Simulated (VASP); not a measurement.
Data:

```
NaNi2O3
1.0
    2.93809     0.00000     0.00000
   -1.46905     2.54446     0.00000
    0.00000     0.00000     7.55591
Na Ni O
1 2 3
Direct
  0.00000   0.00000   0.00000
  0.33333   0.66667   0.66097
  0.66667   0.33333   0.33903
  0.33333   0.66667   0.21179
  0.66667   0.33333   0.78821
  0.00000   0.00000   0.50000
```

The numbers are results of PBEsol GGA, VASP's PBE PAW potentials (set 64) (plane waves; VASP), not measurements. Settings: 520 eV cut-off, 13×13×5 Γ-centred mesh, tetrahedra with Blöchl corrections, potentials Na_pv Ni O.

The run has a spin-polarised start. Other spin orders were not tried in this run.

Q: Estimate the cell moment, energy per atom (σ→0), band gap (on the k-mesh) with the smallest direct gap where there is one.

A: 
```
Property                                                     Value
------------------------  ----------------------------------------
band gap (on the k-mesh)  none (metal, semimetal or under 0.01 eV)
cell moment                                                3.00 μB
energy per atom (σ→0)                               -5.853 eV/atom
```

Q: Give the moment on each site (PAW-sphere projection).

A: 
| site | moment (μB) |
|---|---|
| Na1 | 0.01 |
| Ni2 | 1.14 |
| Ni3 | 1.14 |
| O4 | 0.25 |
| O5 | 0.25 |
| O6 | 0.08 |

The absolute energy has meaning only against runs of the same code, potentials and settings.

The structure comes from a computed database's NaNi2O3 entry (P-3m1); how it stands against other phases isn't given here. It was relaxed first, which changed the volume by -7 %.
